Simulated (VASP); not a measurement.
Method: HSE06 screened hybrid with D3 dispersion (Becke-Johnson damping), VASP's PBE PAW potentials (set 64) (plane waves; VASP).

VASP input:

KPOINTS:
```
Regular mesh
0
G
 3 3 3
```

File POSCAR:
```
SnTe
1
    0.0000000000     3.1858150000     3.1858150000
    3.1858150000     0.0000000000     3.1858150000
    3.1858150000     3.1858150000     0.0000000000
Sn Te
1 1
Direct
  0.0109510000   0.0045450000  -0.0033620000
  0.4890490000   0.4954550000   0.5033620000
```

INCAR:
```
SIGMA = 0.1
AEXX = 0.25
ENCUT = 300   # plane-wave cut-off (eV)
LASPH = .True.   # aspherical one-centre terms
LREAL = .False.   # projection in real space or not
LWAVE = .False.
ISIF = 2   # forces and stress, cell fixed
LHFCALC = .True.
ISMEAR = 1
GGA = PE
LMAXMIX = 4   # l cut-off of mixed one-centre charges
ISYM = 3
HFSCREEN = 0.2
IVDW = 12   # D3, Becke-Johnson
PREC = Accurate
NELM = 100   # most electronic steps
ALGO = Normal   # blocked Davidson
PRECFOCK = Fast
SYSTEM = SnTe
EDIFF = 1E-6   # SCF stop (eV)
LCHARG = .False.
```

POTCAR, in this order: Sn_d Te (PBE.64 set). Program: vasp_std.

Output

### stdout
```
 POSCAR found type information on POSCAR SnTe
 POSCAR found :  2 types and       2 ions
 Reading from existing POTCAR
 Reading from existing POTCAR

 -----------------------------------------------------------------------------
|                                                                             |
|     EEEEEEE  RRRRRR   RRRRRR   OOOOOOO  RRRRRR      ###     ###     ###     |
|     E        R     R  R     R  O     O  R     R     ###     ###     ###     |
|     E        R     R  R     R  O     O  R     R     ###     ###     ###     |
|     EEEEE    RRRRRR   RRRRRR   O     O  RRRRRR       #       #       #      |
|     E        R   R    R   R    O     O  R   R                               |
|     E        R    R   R    R   O     O  R    R      ###     ###     ###     |
|     EEEEEEE  R     R  R     R  OOOOOOO  R     R     ###     ###     ###     |
|                                                                             |
|     Unsupported xc functional, please specify VDW_S6, VDW_S8, VDW_A1        |
|     and VDW_A2 in the INCAR file.                                           |
|                                                                             |
|       ---->  I REFUSE TO CONTINUE WITH THIS SICK JOB ... BYE!!! <----       |
|                                                                             |
 -----------------------------------------------------------------------------
```

VASP stops with an error: Unsupported xc functional, please specify VDW_S6, VDW_S8, VDW_A1 and VDW_A2 in the INCAR file. ----> I REFUSE TO CONTINUE WITH THIS SICK JOB ... BYE!!! <----

The run stops before the first electronic step, so it gives no energy, forces or stress.

The structure comes from a computed database's SnTe entry; how it stands against other phases isn't given here. The cell was not relaxed at this level, atoms are displaced from their ideal sites. The k-mesh is coarse (spacing up to 0.57 per Å, 2π included). The run is one of a series of settings (AEXX = 0.25, GGA = PE, HFSCREEN = 0.2, ISYM = 3, IVDW = 12, LHFCALC = .TRUE., PRECFOCK = Fast, KPOINTS 3×3×3 Γ-centred mesh against the base run), some of them coarse on purpose.
